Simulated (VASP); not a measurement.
**A VASP study of CuWO4 (PBEsol): structure first, properties next**

Wanted: the relaxed cell of CuWO4 and its properties. The steps: first try, relaxing cell and atoms (PBEsol), density, ELF and potential (PBEsol), band structure (PBEsol), total and projected DOS (PBEsol), volume scan with PBEsol, fit for PBEsol, optical spectrum (PBEsol) and ionic relaxation at fixed cell (PBEsol), changed input. The start is a cell from a database of measured crystal structures.

Main program and level: VASP 6.6.1; PBEsol, no spin polarisation; plane waves and PAW (Cu, W, O).

Report form: the programs' logs are mostly left out.

## Step 1: Starting point

The cell holds 12 atoms: 2 Cu, 2 W and 8 O. Cell: a = 4.696 Å, b = 4.874 Å, c = 5.829 Å, α = 88.4°, β = 82.8°, γ = 87.6°.

Structure file:

```xyz
12
Lattice="4.6964 0.0000 0.0000 0.2075 4.8692 0.0000 0.7315 0.1348 5.7810" Properties=species:S:1:pos:R:3 pbc="T T T"
Cu    2.9732    3.8083    3.8276
Cu    2.6622    1.1956    1.9534
W     0.3577    3.5926    1.0088
W     5.2777    1.4113    4.7722
O     1.5463    2.8862    2.0557
O     4.0892    2.1178    3.7253
O     1.8127    2.8819    5.0694
O     3.8228    2.1220    0.7116
O     3.8950    4.4557    2.2309
O     1.7404    0.5483    3.5501
O     4.5422    4.7417    5.2237
O     1.0932    0.2623    0.5573
```

## Step 2: First try

This run is made with a changed input; what comes of it follows.

INCAR reads:

```
SYSTEM = CuWO4
PREC = Accurate
ENCUT = 520
EDIFF = 1E-06
NELM = 60
ISMEAR = -1
SIGMA = 3
LREAL = .FALSE.
ALGO = Normal
GGA = PS
NBANDS = 53
LASPH = .TRUE.
LORBIT = 11
LWAVE = .FALSE.
LCHARG = .FALSE.
KPAR = 8
IBRION = 2
NSW = 30
ISIF = 3
EDIFFG = -0.01
```

POSCAR reads:

```
CuWO4
1.0
    4.6964000000      0.0000000000      0.0000000000
    0.2074845662      4.8691813598      0.0000000000
    0.7315390857      0.1347758051      5.7810405412
Cu W O
2 2 8
Direct
    0.4962000000      0.7638000000      0.6621000000
    0.5038000000      0.2362000000      0.3379000000
    0.0166000000      0.7330000000      0.1745000000
    0.9834000000      0.2670000000      0.8255000000
    0.2481000000      0.5829000000      0.3556000000
    0.7519000000      0.4171000000      0.6444000000
    0.2243000000      0.5676000000      0.8769000000
    0.7757000000      0.4324000000      0.1231000000
    0.7293000000      0.9044000000      0.3859000000
    0.2707000000      0.0956000000      0.6141000000
    0.7845000000      0.9488000000      0.9036000000
    0.2155000000      0.0512000000      0.0964000000
```

KPOINTS reads:

```
Automatic mesh
0
Gamma
4 4 4
0 0 0
```

The projector-augmented-wave data sets are Cu, W and O (PBE family, release 64).

Run with:

```console
$ mpirun -np 8 vasp_std
```

It took 4.1 min on 8 MPI ranks of AMD EPYC 7R43, shared host; peak memory 3.2 GiB.

The run was stopped at its time limit, by a STOPCAR file.

By then 1 ionic step had been finished.

The fault in the input: smearing far too wide (ISMEAR = -1 and SIGMA = 3.0). Lower SIGMA until the entropy term is about 1 meV an atom.

## Step 3: Relaxing cell and atoms (PBEsol)

The start need not lie at this functional's minimum. ISIF = 3 frees volume, shape and positions, and EDIFFG sets the threshold on forces and stress at which the search stops.

Changes to INCAR since step 2:

```diff
@@ -4,5 +4,5 @@
 EDIFF = 1E-06
-NELM = 60
-ISMEAR = -1
-SIGMA = 3
+NELM = 100
+ISMEAR = 0
+SIGMA = 0.05
 LREAL = .FALSE.
@@ -17,3 +17,3 @@
 IBRION = 2
-NSW = 30
+NSW = 60
 ISIF = 3
```

POSCAR is that of step 2.

KPOINTS is that of step 2.

Run with:

```console
$ mpirun -np 8 vasp_std
```

Wall time 18 min (8 MPI ranks); peak memory 3.1 GiB.

This run has no spin polarisation, although Cu and W can carry a moment. The k-mesh is coarse for a metal. The PAW data sets were made with PBE, which is usual practice but a small mismatch for other functionals. Oxides and halides of Cu are often magnetic insulators, and a metal at this level, without U or exact exchange, may be an artefact. The data set W keeps the semicore shell frozen, which is cheaper and a little less accurate. The run keeps the 2 symmetry operations of its start, so it cannot find a distortion of lower symmetry.

Relaxation path (22 of 41):

```
step  energy less that of the first step (eV)  largest force (eV/Å)  pressure (GPa)  volume (Å³)
   1                                   0.0000                3.1152            1.73       132.20
   3                                  -0.2158                0.8965           -1.62       132.81
   5                                  -0.3257                0.8642            0.38       131.85
   7                                  -0.3684                0.4553           -0.28       131.81
   9                                  -0.3782                0.2628           -0.27       131.66
  11                                  -0.3879                0.1732            0.89       131.23
  12                                  -0.3917                0.1380           -0.42       131.81
  14                                  -0.3932                0.1376           -0.12       131.68
  16                                  -0.3945                0.0606            0.11       131.60
  18                                  -0.3950                0.0357           -0.06       131.70
  20                                  -0.3953                0.0270            0.01       131.74
  22                                  -0.3955                0.0268           -0.13       131.85
  24                                  -0.3956                0.0343            0.10       131.81
  26                                  -0.3958                0.0375            0.02       131.86
  28                                  -0.3958                0.0423            0.04       131.87
  30                                  -0.3959                0.0160            0.01       131.92
  31                                  -0.3960                0.0126            0.01       131.94
  33                                  -0.3960                0.0274            0.07       132.00
  35                                  -0.3960                0.0185           -0.01       132.09
  37                                  -0.3961                0.0163           -0.06       132.13
  39                                  -0.3961                0.0149           -0.07       132.12
  41                                  -0.3961                0.0085            0.08       132.08
```

```
     cell as run  before  after  change
           a (Å)   4.696  4.660  -0.8 %
           b (Å)   4.874  4.884  +0.2 %
           c (Å)   5.829  5.861  +0.6 %
           α (°)   88.37  87.36  -1.1 %
           β (°)   82.79  82.84  +0.1 %
           γ (°)   87.56  87.03  -0.6 %
volume (Å³/atom)   11.02  11.01  -0.1 %
```

The atoms that moved most (Å, as changes of fractional coordinates times the final cell):

```
atom      dx      dy      dz  length
 Cu1  -0.004  -0.082  -0.020   0.085
 Cu2   0.004   0.082   0.020   0.085
  W3  -0.008   0.069  -0.020   0.073
  W4   0.008  -0.069   0.020   0.073
  O5   0.009  -0.055  -0.007   0.056
  O6  -0.009   0.055   0.007   0.056
 O11  -0.016  -0.025   0.044   0.052
 O12   0.016   0.025  -0.044   0.052
```

The relaxed structure:

```xyz
12
Lattice="4.6604 0.0225 0.0010 0.2291 4.8783 0.0413 0.7279 0.1873 5.8128" Properties=species:S:1:pos:R:3 pbc="T T T"
Cu    2.9654    3.7792    3.8610
Cu    2.6520    1.3090    1.9942
W     0.3640    3.6780    1.0246
W     5.2534    1.4101    4.8305
O     1.5575    2.8607    2.0840
O     4.0599    2.2275    3.7711
O     1.7800    2.9600    5.1433
O     3.8374    2.1282    0.7119
O     3.8787    4.5114    2.2560
O     1.7387    0.5768    3.5991
O     4.5155    4.7908    5.3361
O     1.1019    0.2974    0.5191
```

This step gave:

```yaml
electrons: 82
bands: 53
irreducible_k_points: 36
symmetry_operations: 2
free_energy_toten: -96.7916 eV
energy_at_zero_smearing: -96.7884 eV
fermi_energy: 3.536 eV
pressure: 0.07745 GPa
metallic: yes
scf_cycles_over_all_ionic_steps: 286
```

It ends with a largest force of 0.008 eV/Å and a pressure of 0.08 GPa. The volume lies -0.1 % from that of the database's start, which holds the thermal and zero-point expansion of its experiment.

## Step 4: Density, ELF and potential (PBEsol)

The relaxed cell gets a fresh self-consistent run, on a basis set for its own volume, to fix the density and to check the remaining stress.

Changes to INCAR since step 3:

```diff
@@ -14,7 +14,5 @@
 LWAVE = .FALSE.
-LCHARG = .FALSE.
-KPAR = 8
-IBRION = 2
-NSW = 60
-ISIF = 3
-EDIFFG = -0.01
+LCHARG = .TRUE.
+ISIF = 2
+LELF = .TRUE.
+LVHAR = .TRUE.
```

POSCAR reads:

```
CuWO4
1.0
    4.6603705799      0.0225479241      0.0010361028
    0.2291429640      4.8783099296      0.0413118940
    0.7278692299      0.1873393552      5.8128087265
Cu W O
2 2 8
Direct
    0.4966708788      0.7470917319      0.6588240137
    0.5033291212      0.2529082681      0.3411759863
    0.0146533526      0.7473267326      0.1709556044
    0.9853466474      0.2526732674      0.8290443956
    0.2507401092      0.5716439225      0.3544149474
    0.7492598908      0.4283560775      0.6455850526
    0.2162726828      0.5719430978      0.8807160308
    0.7837273172      0.4280569022      0.1192839692
    0.7280923485      0.9067663981      0.3815420536
    0.2719076515      0.0932336019      0.6184579464
    0.7802109876      0.9434747829      0.9111386682
    0.2197890124      0.0565252171      0.0888613318
```

KPOINTS is that of step 3.

Run with:

```console
$ mpirun -np 8 vasp_std
```

It took 72 s on 8 MPI ranks; peak memory 1.3 GiB; 9.4 min of CPU time.

Numbers from this step:

| Item | Value |
| --- | --- |
| SCF cycles | 18 |
| bands | 56 |
| pressure | 0.02825 GPa |

Valence electrons inside each PAW sphere by angular momentum. Sphere charges, by row:

```
atom  s (e)  p (e)  d (e)  tot (e)
 Cu1  0.342  0.386  9.115    9.842
 Cu2  0.342  0.386  9.115    9.842
  W3  0.717   1.05  4.253     6.02
  W4  0.717   1.05  4.253     6.02
  O5  1.572  3.432      0    5.004
  O6  1.572  3.432      0    5.004
  O7  1.561  3.468      0    5.029
  O8  1.561  3.468      0    5.029
  O9  1.568  3.431      0    4.999
 O10  1.568  3.431      0    4.999
 O11  1.575  3.435      0    5.011
 O12  1.575  3.435      0    5.011
```

Electrostatic potential energy in the ab plane at fractional z = 0.354, with atoms of Cu and O within 0.2 Å of it. With pseudopotentials it is smooth inside the atoms' cores, unlike the true potential.

Ten even steps from '0' (-51 eV) to '9' (6 eV), each cell a mean:
```
99999999710179
88999999820168
78899999974577
77889999998887
77523899999987
87200599999988
98401699999999
99866777899999
99998633579999
99997310259999
99997310158999
99998532369999
99999865688999
99999999864799
```
Columns run along a (4.7 Å; values clipped at the 3rd and 97th percentile), rows up along b (4.9 Å). Atoms in or near the plane, at fractional coordinates: Cu at (0.50, 0.25), O at (0.25, 0.57), O at (0.73, 0.91).

Valence density in the ab plane at fractional z = 0.354, with atoms of Cu and O within 0.2 Å of it. It is the smooth field of the valence electrons, not physical close to the nuclei.

Ten steps, logarithmic in the rise over the least value, from '0' (0 e/Å³) to '9' (14 e/Å³), each cell a mean:
```
10000002478752
11100002478753
21221101356542
22343210123322
24676420011111
24788631000011
24677531100001
12455433211000
01123466521000
00012689841000
00012699851000
00002478632100
00001234333210
00000112356531
```
Columns run along a (4.7 Å), rows up along b (4.9 Å). Atoms in or near the plane, at fractional coordinates: Cu at (0.50, 0.25), O at (0.25, 0.57), O at (0.73, 0.91).

ELF in the ab plane at fractional z = 0.354, with atoms of Cu and O within 0.2 Å of it. It is the smooth field of the valence electrons, not physical close to the nuclei.

Ten even steps from '_' (0.00) to '@' (0.81), each cell a mean:
```
::____________++@@@@##@@@@##
::......______++@@@@##@@@@**
....--==--..__::##@@@@@@##--
..==##@@%%**..__--**%%##==..
--##@@@@@@@@++____..::::....
++@@@@**##@@##..__________..
==@@@@%%%%@@**..__________..
::**@@@@@@**::........______
__::==++--::..........______
______......______....______
________....______....______
________....______......____
__________......::==****==..
..__________..::**@@@@@@%%==
```
Columns run along a (4.7 Å), rows up along b (4.9 Å). Atoms in or near the plane, at fractional coordinates: Cu at (0.50, 0.25), O at (0.25, 0.57), O at (0.73, 0.91).

In this run the pressure is 0.03 GPa, small enough to go on.

## Step 5: Band structure (PBEsol)

Levels along the symmetry lines show where the bands peak and cross; KPOINTS_OPT computes them in the converged potential.

INCAR reads:

```
SYSTEM = CuWO4
PREC = Accurate
ENCUT = 520
EDIFF = 1E-06
NELM = 100
ISMEAR = 0
SIGMA = 0.05
LREAL = .FALSE.
ALGO = Normal
GGA = PS
NBANDS = 69
LASPH = .TRUE.
LORBIT = 11
LWAVE = .FALSE.
LCHARG = .FALSE.
KPAR = 8
```

POSCAR is that of step 4.

KPOINTS is that of step 4.

KPOINTS_OPT reads:

```
Line mode
12
Line-mode
Reciprocal
  0.00000000   0.50000000   0.00000000 X
  0.00000000   0.00000000   0.00000000 GAMMA

  0.00000000   0.00000000   0.00000000 GAMMA
  0.00000000   0.00000000   0.50000000 Y

  0.00000000   0.50000000   0.50000000 L
  0.00000000   0.00000000   0.00000000 GAMMA

  0.00000000   0.00000000   0.00000000 GAMMA
  0.50000000   0.00000000   0.00000000 Z

  0.50000000   0.50000000   0.00000000 N
  0.00000000   0.00000000   0.00000000 GAMMA

  0.00000000   0.00000000   0.00000000 GAMMA
  0.50000000   0.00000000   0.50000000 M

  0.50000000   0.50000000   0.50000000 R
  0.00000000   0.00000000   0.00000000 GAMMA
```

Run with:

```console
$ mpirun -np 8 vasp_std
```

It took 2.9 min on 8 MPI ranks; peak memory 4.5 GiB; 23 min of CPU time.

Spin-orbit coupling is off here; with elements this heavy it splits and shifts levels by tenths of an eV or more.

Numbers from this step:

| Item | Value |
| --- | --- |
| bands | 69 |
| pressure | 0.02314 GPa |

The electronic bands at the labelled points (eV, zero at the Fermi level; # counts the bands kept):

```
          point    #30    #31    #32    #33    #34   #35   #36   #37
              X  -1.04  -0.83  -0.52  -0.23   0.51  2.53  2.55  2.67
0.45 of the way  -1.02  -0.86  -0.50  -0.32   0.32  2.36  2.55  2.81
              Γ  -1.01  -0.98  -0.50  -0.50  -0.02  2.27  2.53  2.85
0.45 of the way  -1.01  -0.74  -0.46  -0.32   0.07  2.29  2.37  2.83
              Y  -0.95  -0.57  -0.46  -0.16   0.26  2.04  2.49  2.97
      jump to L  -1.05  -0.58  -0.55   0.20   0.35  2.36  2.61  2.78
0.55 of the way  -0.95  -0.78  -0.41  -0.26   0.20  2.35  2.58  2.75
              Γ  -1.01  -0.98  -0.50  -0.50  -0.02  2.27  2.53  2.85
0.55 of the way  -0.95  -0.70  -0.55  -0.20   0.09  2.32  2.43  2.77
              Z  -1.00  -0.65  -0.62  -0.26   0.45  2.42  2.43  2.63
      jump to N  -0.88  -0.60  -0.59   0.03   0.31  2.50  2.68  2.68
0.45 of the way  -0.97  -0.71  -0.47  -0.19   0.13  2.25  2.58  2.81
              Γ  -1.01  -0.98  -0.50  -0.50  -0.02  2.27  2.53  2.85
0.45 of the way  -0.91  -0.67  -0.52  -0.29  -0.02  2.30  2.46  2.66
              M  -1.06  -0.69  -0.65  -0.16  -0.09  2.32  2.39  2.80
      jump to R  -1.02  -0.74  -0.60  -0.23  -0.06  2.53  2.62  2.75
0.55 of the way  -0.87  -0.61  -0.48  -0.25  -0.15  2.35  2.52  2.71
              Γ  -1.01  -0.98  -0.50  -0.50  -0.02  2.27  2.53  2.85
```

Of the projections kept (Cu, W, O), the largest for each band there; the rest of the weight can lie on other orbitals:

```
point      #30      #31      #32      #33      #34     #35     #36     #37
    X  Cu 0.67  Cu 0.73  Cu 0.68  Cu 0.59  Cu 0.53  W 0.67  W 0.64  W 0.66
    Γ  Cu 0.61  Cu 0.67  Cu 0.76  Cu 0.56  Cu 0.62  W 0.68  W 0.69  W 0.62
    Y  Cu 0.69  Cu 0.75  Cu 0.62  Cu 0.62  Cu 0.50  W 0.76  W 0.73  W 0.71
    L  Cu 0.69  Cu 0.68  Cu 0.76  Cu 0.58  Cu 0.59  W 0.74  W 0.71  W 0.70
    Γ  Cu 0.61  Cu 0.67  Cu 0.76  Cu 0.56  Cu 0.62  W 0.68  W 0.69  W 0.62
    Z   O 0.54  Cu 0.73  Cu 0.65  Cu 0.63  Cu 0.52  W 0.68  W 0.73  W 0.69
```

There is no gap at this level.

## Step 6: Total and projected DOS (PBEsol)

Here the states are counted by energy and projected on the atoms. The mesh is finer than in the run before.

Changes to INCAR since step 5:

```diff
@@ -5,3 +5,3 @@
 NELM = 100
-ISMEAR = 0
+ISMEAR = -5
 SIGMA = 0.05
@@ -16 +16,2 @@
 KPAR = 8
+NEDOS = 2001
```

POSCAR is that of step 5.

KPOINTS reads:

```
Automatic mesh
0
Gamma
6 6 5
0 0 0
```

Run with:

```console
$ mpirun -np 8 vasp_std
```

It took 3.3 min on 8 MPI ranks; peak memory 5.5 GiB.

With tetrahedra the forces and stress of a metal are not exact derivatives of the energy.

Numbers from this step:

```
SCF cycles             : 17
irreducible k-points   : 92
free energy (TOTEN)    : -96.7890 eV
Fermi energy           : 3.541 eV
pressure               : 0.05754 GPa
DOS at the Fermi level : 4.937 states/eV/cell
```

The density of states has structure finer than the step of the table below, so its rows give means over 1 eV, whole bins alone (the curve runs from -12.0 to 5.90 eV). Peaks (eV: height): total -6.6: 14.4, -3.2: 14.4, -1.5: 20.8, -1.0: 15.7; O p -3.4: 6.54, -3.2: 7.41, -2.8: 7.55, -2.6: 7.13; Cu d -1.5: 15.3, -1.0: 9.10, -0.7: 6.57, -0.5: 7.11; W d 2.3: 6.18, 2.6: 5.55, 2.8: 6.46, 3.0: 6.47; W p -3.6: 0.556, -3.4: 0.560, -3.2: 0.537, -2.8: 0.453.

States under -12.0 eV and over 5.9 eV are left out. Density of states against energy, zero at the Fermi level; means over each step; 7 of 9 lines; values in states/eV/cell:

```
energy (eV)   total      O p    Cu d      W d      W p     Cu p      W s
         -8       0        0       0        0        0        0        0
         -7    5.74     2.57   0.231     1.62   0.0557   0.0797    0.189
         -6    8.34     3.78   0.682     1.96    0.166    0.115    0.310
         -5    7.77     3.71   0.791     1.25    0.235    0.116    0.213
         -4    8.61     4.36    1.12    0.855    0.356    0.130    0.128
         -3    11.3     6.01    1.99    0.609    0.412    0.142   0.0510
         -2    9.92     3.55    4.49    0.401    0.147   0.0434   0.0288
         -1    11.5     2.74    7.27    0.351   0.0937   0.0239   0.0194
          0    4.63     1.31    2.55    0.271   0.0600   0.0127   0.0272
          1  0.0614   0.0212  0.0293  0.00218   6.3e-4   1.2e-4   1.9e-4
          2    2.56    0.481  0.0543     1.65  0.00955   0.0224   0.0110
          3    8.66     2.15   0.236     5.08   0.0920   0.0731   0.0219
          4   0.758    0.215  0.0275    0.422   0.0110  0.00351  0.00106
          5  0.0344  0.00245  6.9e-4  0.00258   1.9e-4   1.7e-4  0.00240
```

The finer mesh and the other smearing move the Fermi level by +0.00 eV from the 4×4×4 run, a small shift, which tests the Fermi level alone. Of the states within 0.3 eV of the Fermi level, the largest shares in the PAW spheres are Cu d 55 %, O p 28 % and W d 7 %. The rest lies in smaller channels or between the spheres.

## Step 7: Volume scan with PBEsol, volume scale 0.94

An equation of state needs energies on both sides of the minimum, all on one mesh and cutoff.

INCAR reads:

```
SYSTEM = CuWO4
PREC = Accurate
ENCUT = 520
EDIFF = 1E-06
NELM = 100
ISMEAR = 0
SIGMA = 0.05
LREAL = .FALSE.
ALGO = Normal
GGA = PS
NBANDS = 53
LASPH = .TRUE.
LORBIT = 11
LWAVE = .FALSE.
LCHARG = .FALSE.
KPAR = 8
ISIF = 2
```

Changes to POSCAR since step 6:

```diff
@@ -2,5 +2,5 @@
 1.0
-    4.6603705799      0.0225479241      0.0010361028
-    0.2291429640      4.8783099296      0.0413118940
-    0.7278692299      0.1873393552      5.8128087265
+    4.5652342815      0.0220876332      0.0010149519
+    0.2244652644      4.7787246410      0.0404685575
+    0.7130105866      0.1835150300      5.6941466811
 Cu W O
```

KPOINTS reads:

```
Automatic mesh
0
Gamma
4 4 4
0 0 0
```

Run with:

```console
$ mpirun -np 8 vasp_std
```

The job ended after 68 s (8 MPI ranks; peak memory 2.9 GiB).

The scan keeps the cell's shape and the fractional positions fixed.

This step gave:

| Quantity | Value |
| --- | --- |
| SCF cycles | 19 |
| bands | 53 |
| irreducible k-points | 36 |
| free energy (TOTEN) | -96.3629 eV |
| energy at zero smearing | -96.3596 eV |
| Fermi energy | 4.316 eV |
| pressure | 17.75 GPa |

Force by atom:

```
atom  x (eV/Å)  y (eV/Å)  z (eV/Å)  size
 Cu1      0.03      0.11      0.01  0.12
 Cu2     -0.03     -0.11     -0.01  0.12
  W3     -0.48     -0.17     -0.24  0.56
  W4      0.48      0.17      0.24  0.56
  O5      0.92     -0.49      1.01  1.45
  O6     -0.92      0.49     -1.01  1.45
  O7      0.68      0.25     -0.31  0.79
  O8     -0.68     -0.25      0.31  0.79
  O9     -0.48      0.42      0.68  0.93
 O10      0.48     -0.42     -0.68  0.93
 O11     -1.13     -1.00      0.02  1.51
 O12      1.13      1.00     -0.02  1.51
```

The pressure here is 17.75 GPa.

(Part 1 of 2 ends here.)

[Lines on the potential files, build, host, timing and source positions are cut from VASP's logs without a mark.]

[Logs are printed without paths, hosts, clocks, repeated set-up lines and the standing remarks that a program may print on its own settings, such as how far it seeks lower states.]

[Hosts, paths, dates, database ids (printed as entryN), source tags and the programs' standing remarks are cut or masked in the printed files.]

[A measured line is paired with the nearest computed mode of its activity, which favours agreement.]

[In band tables of VASP the shares of atoms and orbitals are scaled to a sum of 1 inside the atoms' spheres.]
